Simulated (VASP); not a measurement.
# Ti3SnO8 (P1) in VASP: single point with PBEsol

Aim: the single point of Ti3SnO8 with PBEsol.

Everything below comes from runs of VASP 6.6.1. Logs are shortened: lines on timing, memory, paths and dates and some standing lists are left out, and cuts for length are marked.

### Step 1. The cell of the first run

The typed cell holds 72 atoms: a = 9.272 Å, b = 9.272 Å, c = 9.022 Å, α = 90.00°, β = 90.00°, γ = 90.00°.

### Step 2. Single point, PBEsol

Input file INCAR:

```
SYSTEM = Ti3SnO8
PREC = Accurate
ENCUT = 600
EDIFF = 1E-6
ISMEAR = -1
SIGMA = 0.05
LREAL = Auto
LASPH = .True.
NELM = 120
ALGO = Normal
ISIF = 2
LWAVE = .False.
LCHARG = .True.
GGA = PS
LELF = .True.
LVHAR = .True.
NBANDS = 336
ISYM = 0
GGA_COMPAT = .False.
NCORE = 4
```

Input file KPOINTS:

```
Automatic mesh
0
Gamma
  1 1 1
  0.25 0.25 0.25
```

Input file POSCAR:

```
Ti3SnO8
1.0
    9.2716440000      0.0000000000      0.0000000000
    0.0000000000      9.2716440000      0.0000000000
    0.0000000000      0.0000000000      9.0215350000
Sn Ti O
6 18 48
Direct
    0.0002210000      0.0027390000      0.9973760000
    0.0001240000      0.9979530000      0.6690420000
    0.4984610000      0.4963440000      0.9996880000
    0.2495660000      0.7501300000      0.1672270000
    0.7481690000      0.2514030000      0.8333850000
    0.7493510000      0.7515380000      0.8340740000
    0.9993760000      0.0016380000      0.3318870000
    0.9986720000      0.4985500000      0.0037030000
    0.0015830000      0.5039030000      0.3310520000
    0.0002650000      0.4973680000      0.6693920000
    0.5007170000      0.0027040000      0.0019090000
    0.4970660000      0.9983400000      0.3334750000
    0.4970730000      0.0034400000      0.6617830000
    0.5025900000      0.5001710000      0.3373710000
    0.4992290000      0.4973680000      0.6679000000
    0.2486830000      0.2534550000      0.1632630000
    0.2497190000      0.2477960000      0.5011090000
    0.2481000000      0.2508020000      0.8336490000
    0.2511840000      0.7468940000      0.5016510000
    0.2522320000      0.7494110000      0.8289080000
    0.7477330000      0.2514360000      0.1661800000
    0.7512280000      0.2529530000      0.5019650000
    0.7476980000      0.7528770000      0.1645320000
    0.7511010000      0.7527290000      0.4981570000
    0.1515090000      0.1544120000      0.9988240000
    0.1521820000      0.1546250000      0.3330480000
    0.1506000000      0.1536240000      0.6653290000
    0.1533900000      0.6505230000      0.9950880000
    0.1523410000      0.6528890000      0.3317150000
    0.1486140000      0.6547710000      0.6668010000
    0.6553840000      0.1515250000      0.9987490000
    0.6522310000      0.1519870000      0.3337950000
    0.6554200000      0.1545840000      0.6610150000
    0.6527620000      0.6516810000      0.9977120000
    0.6503610000      0.6537880000      0.3357860000
    0.6534850000      0.6508110000      0.6652240000
    0.3453150000      0.3467870000      0.0009020000
    0.3460720000      0.3452130000      0.3363360000
    0.3483260000      0.3436680000      0.6658270000
    0.3472920000      0.8454660000      0.0000480000
    0.3468150000      0.8493440000      0.3336770000
    0.3462840000      0.8502650000      0.6676560000
    0.8501470000      0.3506830000      0.0052410000
    0.8483040000      0.3483090000      0.3367270000
    0.8504090000      0.3505940000      0.6668750000
    0.8485650000      0.8468880000      0.0007730000
    0.8498970000      0.8450260000      0.3305050000
    0.8467660000      0.8452170000      0.6679610000
    0.0976570000      0.4013690000      0.1669330000
    0.0986530000      0.4008660000      0.4998280000
    0.0988630000      0.4059360000      0.8265450000
    0.0951430000      0.9060430000      0.1679850000
    0.1001750000      0.9055470000      0.5027500000
    0.0936780000      0.9024200000      0.8346840000
    0.5957220000      0.4053640000      0.1663620000
    0.5979830000      0.4014770000      0.5012570000
    0.6000810000      0.4032060000      0.8331450000
    0.5989370000      0.9013370000      0.1658990000
    0.5949240000      0.9028750000      0.5000300000
    0.5938180000      0.9025190000      0.8333960000
    0.4016490000      0.0978590000      0.1644740000
    0.3996920000      0.0985710000      0.5012700000
    0.4008550000      0.1012550000      0.8285380000
    0.3999550000      0.5975240000      0.1678370000
    0.4031390000      0.5996270000      0.4986700000
    0.4038930000      0.5952410000      0.8351750000
    0.9035180000      0.0982680000      0.1675510000
    0.9035500000      0.0981300000      0.5008950000
    0.9029300000      0.0983630000      0.8351480000
    0.9036880000      0.5965470000      0.1681330000
    0.9035610000      0.5973970000      0.4987420000
    0.9010840000      0.5955090000      0.8365630000
```

Potentials or basis: VASP PAW PBE potentials, release 64 (Sn_d, Ti_sv, O).

The run is started by

```sh
$ cat potpaw_PBE.64/Sn_d/POTCAR potpaw_PBE.64/Ti_sv/POTCAR potpaw_PBE.64/O/POTCAR > POTCAR
$ mpirun -np 4 vasp_std > vasp.out
```

OUTCAR:

```text
SYSTEM = Ti3SnO8
   PREC = Accurate
   ENCUT = 600
   EDIFF = 1E-6
   ISMEAR = -1
   LREAL = Auto
   LASPH = .True.
   NELM = 120
   ISIF = 2
   GGA = PS
   ISYM = 0

 ion  position               nearest neighbor table
   1  0.000  0.003  0.997-  69 1.93  54 1.94  25 1.99  67 1.99  52 1.99  46 2.02   2 2.96   7 3.02
                             5 3.60   6 3.61   4 3.63
   2  0.000  0.998  0.669-  54 1.94  53 1.96  69 1.98  68 1.99  48 2.01  27 2.01   1 2.96   7 3.04
                             6 3.58   5 3.63
   3  0.498  0.496  1.000-  55 1.95  66 1.95  57 1.97  37 1.98  64 2.00  34 2.03  15 2.99  14 3.05
                             5 3.57   4 3.63   6 3.64
   4  0.250  0.750  0.167-  29 1.96  40 1.97  41 1.98  64 1.99  28 2.01  52 2.03  19 3.02  20 3.05
                             3 3.63   1 3.63
   5  0.748  0.251  0.833-  31 1.96  57 1.97  33 1.99  45 2.00  69 2.02  43 2.04  22 2.99  21 3.00
                             3 3.57   1 3.60   2 3.63
   6  0.749  0.752  0.834-  48 1.95  34 1.96  46 1.97  36 2.00  60 2.01  72 2.02  23 2.98  24 3.03
                             2 3.58   1 3.61   3 3.64
   7  0.999  0.002  0.332-  52 1.94  67 1.95  68 1.98  26 2.00  47 2.01  53 2.01   1 3.02   2 3.04
[... 64 lines left out ...]
  71  0.904  0.597  0.499-   9 1.97  10 2.01  24 2.02
  72  0.901  0.596  0.837-   8 1.97  10 1.99   6 2.02

IMPORTANT INFORMATION: All symmetrisations will be switched off!
NOSYMM: (Re-)initialisation of all symmetry stuff for point group C_1.

----------------------------------------------------------------------------------------

                                     Primitive cell

  volume of cell :     775.5217

  direct lattice vectors                    reciprocal lattice vectors
     9.271644000  0.000000000  0.000000000     0.107855737  0.000000000  0.000000000
     0.000000000  9.271644000  0.000000000     0.000000000  0.107855737  0.000000000
     0.000000000  0.000000000  9.021535000     0.000000000  0.000000000  0.110845882

  length of vectors
     9.271644000  9.271644000  9.021535000     0.107855737  0.107855737  0.110845882

  position of ions in fractional coordinates (direct lattice)
     0.000221000  0.002739000  0.997376000
     0.000124000  0.997953000  0.669042000
     0.498461000  0.496344000  0.999688000
     0.249566000  0.750130000  0.167227000
     0.748169000  0.251403000  0.833385000
     0.749351000  0.751538000  0.834074000
[... 64 lines left out ...]
     0.903561000  0.597397000  0.498742000
     0.901084000  0.595509000  0.836563000

  ion indices of the primitive-cell ions
   primitive index   ion index
                 1           1
                 2           2
                 3           3
                 4           4
                 5           5
                 6           6
[... 64 lines left out ...]
                71          71
                72          72

----------------------------------------------------------------------------------------

 KPOINTS: Automatic mesh

Automatic generation of k-mesh.
 Grid dimensions read from file:
 generate k-points for:    1    1    1

 Generating k-lattice:

  Cartesian coordinates                     Fractional coordinates (reciprocal lattice)
     0.107855737  0.000000000  0.000000000     1.000000000  0.000000000  0.000000000
     0.000000000  0.107855737  0.000000000     0.000000000  1.000000000  0.000000000
     0.000000000  0.000000000  0.110845882     0.000000000  0.000000000  1.000000000

  Length of vectors
     0.107855737  0.107855737  0.110845882

  Shift w.r.t. Gamma in fractional coordinates (k-lattice)
     0.250000000  0.250000000  0.250000000

 Subroutine IBZKPT returns following result:
 ===========================================

 Found      4 irreducible k-points:

 Following reciprocal coordinates:
            Coordinates               Weight
  0.250000  0.250000  0.250000      2.000000
 -0.250000  0.250000  0.250000      2.000000
 -0.250000 -0.250000  0.250000      2.000000
  0.250000 -0.250000  0.250000      2.000000
   k-points           NKPTS =      4   k-points in BZ     NKDIM =      4   number of bands    NBANDS=    336
   number of dos      NEDOS =    301   number of ions     NIONS =     72
   total plane-waves  NPLWV = 460800
   dimension x,y,z NGX =    80 NGY =   80 NGZ =   72
   dimension x,y,z NGXF=   160 NGYF=  160 NGZF=  144
   ions per type =               6  18  48
   NGX,Y,Z   is equivalent  to a cutoff of  14.34, 14.34, 13.27 a.u.
   NGXF,Y,Z  is equivalent  to a cutoff of  28.69, 28.69, 26.54 a.u.
 SYSTEM =  Ti3SnO8
   PREC   = accura    normal or accurate (medium, high low for compatibility)
   ISTART =      0    job   : 0-new  1-cont  2-samecut
   ICHARG =      2    charge: 1-file 2-atom 10-const
   ISPIN  =      1    spin polarized calculation?
   LNONCOLLINEAR =      F non collinear calculations
   LSORBIT =      F    spin-orbit coupling
   LASPH  =      T    aspherical Exc in radial PAW
   ENCUT  =  600.0 eV  44.10 Ry    6.64 a.u.  18.52 18.52 18.02*2*pi/ulx,y,z
   NELM   =    120;   NELMIN=  2; NELMDL= -5     # of ELM steps
   EDIFF  = 0.1E-05   stopping-criterion for ELM
   LREAL  =      T    real-space projection
   EDIFFG = 0.1E-04   stopping-criterion for IOM
   NSW    =      0    number of steps for IOM
   IBRION =     -1    ionic relax: 0-MD 1-quasi-New 2-CG
   NFREE  =      0    steps in history (QN), initial steepest desc. (CG)
   ISIF   =      2    stress and relaxation
   ISYM   =      0    0-nonsym 1-usesym 2-fastsym
   POTIM  = 0.5000    time-step for ionic-motion
   TEBEG  =    0.0;   TEEND  =   0.0 temperature during run
   PSTRESS=    0.0 pullay stress
   NELECT =     588.0000    total number of electrons
   NUPDOWN=      -1.0000    fix difference up-down
   EMIN   =  10.00;   EMAX   =-10.00  energy-range for DOS
   EFERMI =   0.00;   METHOD = LEGACY
   ISMEAR =    -1;   SIGMA  =   0.05  broadening in eV -4-tet -1-fermi 0-gaus
   EFERMI_NEDOS =   21; number of points for ismear=-14 and -15
   IALGO  =     38    algorithm
   IMIX   =      4    mixing-type and parameters
     AMIX     =   0.40;   BMIX     =  1.00
     AMIX_MAG =   1.60;   BMIX_MAG =  1.00
  volume/ion in A,a.u.               =      10.77        72.69
  Fermi-wavevector in a.u.,A,eV,Ry     =   1.492803  2.820989 30.320068  2.228462
  Thomas-Fermi vector in A             =   2.605285
   LORBIT       =      0    0 simple, 1 ext, 2 COOP (PROOUT), +10 PAW based schemes
   GGA     = PS    functional components
   LHFCALC =     F    Hartree Fock is set to
   AEXX    =    0.0000 exact exchange contribution
   IVDW    =     0    specifies the selected vdW correction
   LEPSILON=     F    determine dielectric tensor
   LRPA    =     F    only Hartree local field effects (RPA)
 non-spin polarized calculation
  energy-cutoff  :      600.00
  volume of cell :      775.52
 maximum number of plane-waves:     25885
 NGX is ok and might be reduce to    80
   NGX = 37   NGY = 37   NGZ = 37

 number of electron     588.0000005 magnetization

 Free energy of the ion-electron system (eV)
  ---------------------------------------------------
  ext. energy  EPLUGINS =         0.00000000
  ---------------------------------------------------
  free energy    TOTEN  =      -619.28330095 eV

  energy without entropy =     -619.28330095  energy(sigma->0) =     -619.28330095

 E-fermi :   6.0240     XC(G=0): -11.6577

 val. band max:        4.9974916091   @ k =   0.2500   0.2500   0.2500
 cond. band min:       7.0594654895   @ k =  -0.2500   0.2500   0.2500
 fundamental gap:      2.0619738804
 Fermi energy:         6.0239636614

 k-point     1 :       0.2500    0.2500    0.2500
  band No.  band energies     occupation
      1     -51.7932      2.00000
      2     -51.7441      2.00000
      3     -51.7393      2.00000
      4     -51.7376      2.00000
      5     -51.7189      2.00000
      6     -51.7062      2.00000
[... 298 lines left out ...]
    305       7.4565      0.00000
    306       7.4891      0.00000

 k-point     2 :      -0.2500    0.2500    0.2500
  band No.  band energies     occupation
      1     -51.7932      2.00000
      2     -51.7441      2.00000
      3     -51.7393      2.00000
      4     -51.7376      2.00000
      5     -51.7189      2.00000
      6     -51.7062      2.00000
[... 298 lines left out ...]
    305       7.4735      0.00000
    306       7.4796      0.00000

 k-point     3 :      -0.2500   -0.2500    0.2500
  band No.  band energies     occupation
      1     -51.7932      2.00000
      2     -51.7441      2.00000
      3     -51.7393      2.00000
      4     -51.7376      2.00000
      5     -51.7189      2.00000
      6     -51.7062      2.00000
[... 298 lines left out ...]
    305       7.4550      0.00000
    306       7.4945      0.00000

 k-point     4 :       0.2500   -0.2500    0.2500
  band No.  band energies     occupation
      1     -51.7932      2.00000
      2     -51.7441      2.00000
      3     -51.7393      2.00000
      4     -51.7376      2.00000
      5     -51.7189      2.00000
      6     -51.7062      2.00000
[... 298 lines left out ...]
    305       7.4619      0.00000
    306       7.4734      0.00000
 [bands above 306 left out]

------------------------ aborting loop because EDIFF is reached ----------------------------------------

  FORCE on cell =-STRESS in cart. coord.  units (eV):
  Direction    XX          YY          ZZ          XY          YZ          ZX
  --------------------------------------------------------------------------------------
  -------------------------------------------------------------------------------------
  Total        8.2542609      8.7993726     17.4206573     -0.0151152     -2.8727733     -1.0356822
  in kB       17.0527664     18.1789317     35.9899452     -0.0312271     -5.9349629     -2.1396522
  external PRESSURE =      23.7405478 kB  Pullay stress =       0.0000000 kB

 VOLUME and BASIS-vectors are now :
 -----------------------------------------------------------------------------
  energy-cutoff  :      600.00
  volume of cell :      775.52
      direct lattice vectors                 reciprocal lattice vectors
     9.271644000  0.000000000  0.000000000     0.107855737  0.000000000  0.000000000
     0.000000000  9.271644000  0.000000000     0.000000000  0.107855737  0.000000000
     0.000000000  0.000000000  9.021535000     0.000000000  0.000000000  0.110845882

 POSITION                                       TOTAL-FORCE (eV/Angst)
 -----------------------------------------------------------------------------------
      0.00205      0.02540      8.99786        -0.143304     -0.496181      1.749873
      0.00115      9.25266      6.03579        -0.303455      0.331031     -1.276656
      4.62155      4.60192      9.01872         0.080977      1.109740      0.697307
      2.31389      6.95494      1.50864        -0.424280      0.174747     -0.870560
      6.93676      2.33092      7.51841         1.079582     -0.031977     -0.328748
      6.94772      6.96799      7.52463        -0.282687     -0.439863     -0.463038
[... 64 lines left out ...]
      8.37750      5.53885      4.49942        -0.062644      0.153259     -0.175590
      8.35453      5.52135      7.54708         1.188723     -1.180497     -0.053032
 -----------------------------------------------------------------------------------
    total drift:                                0.003944     -0.018383      0.009606

  FREE ENERGIE OF THE ION-ELECTRON SYSTEM (eV)
  ---------------------------------------------------
  free  energy   TOTEN  =      -619.2833009543 eV

  energy  without entropy=     -619.2833009492  energy(sigma->0) =     -619.28330095
```

It took 18 min on 4 MPI ranks of AMD EPYC 7R43 (Zen 3), shared host; peak memory 0.43 GiB.

What came out:

| Quantity | Value |
| --- | --- |
| Free energy | -619.2833 eV |
| Pressure | 2.4 GPa |
| Largest force | 3.307 eV/Å |
| Band gap on the k mesh | 2.06 eV (least direct gap 2.07 eV) |

Forces on the atoms (eV/Å):
```
Sn  -0.143 -0.496  1.750
Sn  -0.303  0.331 -1.277
Sn   0.081  1.110  0.697
Sn  -0.424  0.175 -0.871
Sn   1.080 -0.032 -0.329
Sn  -0.283 -0.440 -0.463
Ti   0.247  0.387  0.554
Ti   0.147  0.708 -0.479
Ti  -0.209 -0.243  1.150
Ti  -0.211  0.120 -0.682
Ti  -0.444 -0.458 -0.598
Ti   0.037  0.185 -0.020
Ti   0.302  0.021  0.666
Ti  -0.360 -0.021  0.103
Ti   0.173  0.428 -0.791
Ti  -0.101 -0.187  1.385
Ti  -0.707  0.513 -0.644
Ti  -0.002 -0.188 -0.741
Ti  -0.653  0.460  0.419
Ti  -0.300  0.013  0.312
Ti   0.321 -0.097  1.662
Ti   0.590 -0.361 -1.353
Ti   0.112 -0.240  0.746
Ti   0.223 -0.649 -0.402
O    1.404  1.412 -0.061
O    0.024 -0.152 -0.211
O    1.255  1.185  0.507
O   -0.744 -0.654 -0.992
O   -0.881 -0.846  1.926
O    0.733  0.406 -0.145
O   -1.115 -0.834  1.788
O    0.041  0.185 -0.195
O   -1.130 -1.102 -0.806
O    0.044  0.072  2.026
O    0.199  0.072 -0.181
O   -0.999 -0.828 -1.503
O   -1.126 -1.180 -0.236
O    0.322  0.228 -0.399
O    0.196  0.429  0.267
O    1.030  1.262 -1.725
O    1.000  0.953  1.586
O   -0.151 -0.378 -0.186
O    0.246  0.119  0.765
O   -0.333 -0.193 -0.496
O    0.392  0.354 -1.133
O   -0.391 -0.226  1.719
O   -0.412 -0.067  0.123
O   -0.137  0.048 -1.846
O    0.053  0.140 -0.102
O   -0.145  0.379  0.073
O    0.138 -0.351  0.643
O    0.225 -0.210  1.248
O    1.000 -1.255 -1.998
O    2.408 -2.266 -0.019
O    1.242 -1.322  1.814
O   -0.395  0.391  0.018
O   -0.558  0.360 -1.510
O   -0.383  0.362  0.034
O   -0.038  0.163 -0.146
O   -1.116  1.438 -0.018
O    0.288 -0.264  0.054
O    0.531 -0.512 -0.219
O    0.391 -0.252  0.385
O    0.787 -0.741  1.399
O    0.082 -0.301  0.265
O   -1.030  1.005 -2.160
O   -1.100  1.001  1.362
O   -0.929  0.736 -1.468
O   -1.257  1.195 -0.576
O    0.042  0.034 -0.243
O   -0.063  0.153 -0.176
O    1.189 -1.180 -0.053
```

Stress tensor (GPa, compression positive):
```
 1.71  0.00 -0.21
 0.00  1.82 -0.59
-0.21 -0.59  3.60
```

Caveat: the PAW data sets were made with another functional, which shifts forces and pressure a little; spin-orbit coupling is left out, which moves the levels of the heavy elements; a shifted mesh leaves out Γ, where band edges can lie. A k mesh can miss the band edges.
